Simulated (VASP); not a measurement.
Data:

```
TlBr
1.0
    4.04573     0.00000     0.00000
    0.00000     4.04573     0.00000
    0.00000     0.00000     3.88390
Tl Br
1 1
Cartesian
  0.00000   0.00000   0.00000
  2.02286   2.02286   1.94195
```

Computed with PBE GGA, VASP's PBE PAW potentials (set 64) (plane waves; VASP 6.6.1). Run with 480 eV cut-off, 6×6×6 Γ-centred mesh, Gaussian smearing of 0.050 eV, potentials Tl_d Br.

Task: Estimate the energy per atom (σ→0).

Result: 
```json
{
 "energy per atom (σ→0)": "-2.765 eV/atom"
}
```

Total energies compare only between runs with the same potentials, cut-off and functional.

The compound is TlBr in the CsCl type structure. This cell was strained or had an atom moved on purpose.
